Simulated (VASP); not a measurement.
```yaml
crystal:
  lattice:
    - [0.00000, 2.20055, 2.20055]
    - [2.20055, 0.00000, 2.20055]
    - [2.20055, 2.20055, 0.00000]
  atoms:
    - { symbol: Al, position: [0.00000, 0.00000, 0.00000] }
    - { symbol: N, position: [0.25000, 0.25000, 0.25000] }
```

All values below come from PBE GGA, VASP's PBE PAW potentials (set 64) (plane waves; VASP). Numerical set-up: 600 eV cut-off, 12×12×12 Γ-centred mesh, Gaussian smearing of 0.050 eV, potentials Al N.

Each row applies one change to this cell, which was relaxed at other settings and keeps the small stress of the first row; at a fixed cut-off the stress holds a Pulay part, so it need not integrate to ΔE exactly. Stress is in GPa, positive when the cell is compressed; gaps are those on the k-mesh, and 0.00 means metallic.

```json
[
 {"change": "none", "ΔE (meV/atom)": "0.0", "σxx": "-0.12", "σyy": "-0.12", "σzz": "-0.12", "largest shear component, with its sign (GPa)": "0.00", "gap (eV)": "3.31"},
 {"change": "shear strain γ_xy = +0.5 % with the ions relaxed", "ΔE (meV/atom)": "0.2", "σxx": "-0.12", "σyy": "-0.12", "σzz": "-0.12", "largest shear component, with its sign (GPa)": "-0.90", "gap (eV)": "3.28"},
 {"change": "shear strain γ_xy = -0.5 % with the ions relaxed", "ΔE (meV/atom)": "0.2", "σxx": "-0.12", "σyy": "-0.12", "σzz": "-0.12", "largest shear component, with its sign (GPa)": "0.90", "gap (eV)": "3.28"},
 {"change": "shear strain γ_xy = +1.0 % with the ions relaxed", "ΔE (meV/atom)": "0.6", "σxx": "-0.11", "σyy": "-0.11", "σzz": "-0.13", "largest shear component, with its sign (GPa)": "-1.79", "gap (eV)": "3.26"},
 {"change": "shear strain γ_xy = -1.0 % with the ions relaxed", "ΔE (meV/atom)": "0.6", "σxx": "-0.11", "σyy": "-0.11", "σzz": "-0.13", "largest shear component, with its sign (GPa)": "1.79", "gap (eV)": "3.26"},
 {"change": "shear strain γ_xy = +1.5 % with the ions relaxed", "ΔE (meV/atom)": "1.3", "σxx": "-0.09", "σyy": "-0.09", "σzz": "-0.13", "largest shear component, with its sign (GPa)": "-2.69", "gap (eV)": "3.24"},
 {"change": "shear strain γ_xy = -1.5 % with the ions relaxed", "ΔE (meV/atom)": "1.3", "σxx": "-0.09", "σyy": "-0.09", "σzz": "-0.13", "largest shear component, with its sign (GPa)": "2.69", "gap (eV)": "3.24"},
 {"change": "shear strain γ_xy = +2.0 % with the ions relaxed", "ΔE (meV/atom)": "2.4", "σxx": "-0.07", "σyy": "-0.07", "σzz": "-0.14", "largest shear component, with its sign (GPa)": "-3.59", "gap (eV)": "3.21"},
 {"change": "shear strain γ_xy = -2.0 % with the ions relaxed", "ΔE (meV/atom)": "2.4", "σxx": "-0.07", "σyy": "-0.07", "σzz": "-0.14", "largest shear component, with its sign (GPa)": "3.59", "gap (eV)": "3.21"},
 {"change": "shear strain γ_xy = +2.5 % with the ions relaxed", "ΔE (meV/atom)": "3.7", "σxx": "-0.04", "σyy": "-0.04", "σzz": "-0.15", "largest shear component, with its sign (GPa)": "-4.49", "gap (eV)": "3.18"},
 {"change": "shear strain γ_xy = -2.5 % with the ions relaxed", "ΔE (meV/atom)": "3.7", "σxx": "-0.04", "σyy": "-0.04", "σzz": "-0.15", "largest shear component, with its sign (GPa)": "4.49", "gap (eV)": "3.18"},
 {"change": "shear strain γ_xy = +3.0 % with the ions relaxed", "ΔE (meV/atom)": "5.4", "σxx": "0.00", "σyy": "0.00", "σzz": "-0.17", "largest shear component, with its sign (GPa)": "-5.39", "gap (eV)": "3.15"},
 {"change": "shear strain γ_xy = -3.0 % with the ions relaxed", "ΔE (meV/atom)": "5.4", "σxx": "0.00", "σyy": "0.00", "σzz": "-0.17", "largest shear component, with its sign (GPa)": "5.39", "gap (eV)": "3.15"}
]
```

Failed runs are left out, and for metals the shear rows, which the mesh's noise covers.

The compound is AlN in the zinc blende structure, a metastable form; wurtzite is the usual one.
